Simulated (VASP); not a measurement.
Calculation: PBE GGA, VASP's PBE PAW potentials (set 64) (plane waves; VASP).

The input files of a VASP run:

**KPOINTS**
```
Automatic mesh
0
Gamma
7 7 7
0 0 0
```

### POSCAR
```
Li2S
1.0
  0.0000000000   2.8548365998   2.8548365998
  2.8548365998   0.0000000000   2.8548365998
  2.8548365998   2.8548365998   0.0000000000
Li S
2 1
Cart
  1.4274182999   1.4274182999   1.4274182999
  4.2822548997   4.2822548997   4.2822548997
  2.8548365998   2.8548365998   0.0000000000
```

### INCAR
```
ALGO  =  Normal
EDIFF  =  1E-6
EDIFFG  =  -0.02
ENCUT  =  620
GGA  =  PE
IBRION  =  2
ISIF  =  3
ISMEAR  =  0
LASPH  =  .TRUE.
LCHARG  =  .FALSE.
LREAL  =  .FALSE.
LWAVE  =  .FALSE.
NELM  =  100
NSW  =  40
PREC  =  Accurate
SIGMA  =  0.05
SYSTEM  =  Li2S
```

POTCAR, in this order: Li_sv S (PBE.64 set). Program: vasp_std.

Predict the energy per atom (σ→0), volume per atom.

energy per atom (σ→0): -3.999 eV/atom
volume per atom: 15.46 Å³/atom

File OSZICAR:
```
...
   1 F= -.11995715E+02 E0= -.11995715E+02  d E =-.119957E+02
       N       E                     dE             d eps       ncg     rms          rms(c)
DAV:   1    -0.119961899832E+02   -0.47467E-03   -0.64839E-03   420   0.609E-01    0.142E-01
DAV:   2    -0.119959107327E+02    0.27925E-03   -0.10788E-03   498   0.247E-01    0.632E-02
DAV:   3    -0.119958646176E+02    0.46115E-04   -0.15574E-04   466   0.790E-02    0.352E-02
DAV:   4    -0.119958622555E+02    0.23622E-05   -0.82625E-06   662   0.215E-02    0.167E-02
DAV:   5    -0.119958625973E+02   -0.34186E-06   -0.17662E-06   412   0.105E-02
   2 F= -.11995863E+02 E0= -.11995863E+02  d E =-.147736E-03
```

The compound is Li2S in the antifluorite structure. This run relaxes it. Symmetry was kept, so distortions that lower it aren't found.
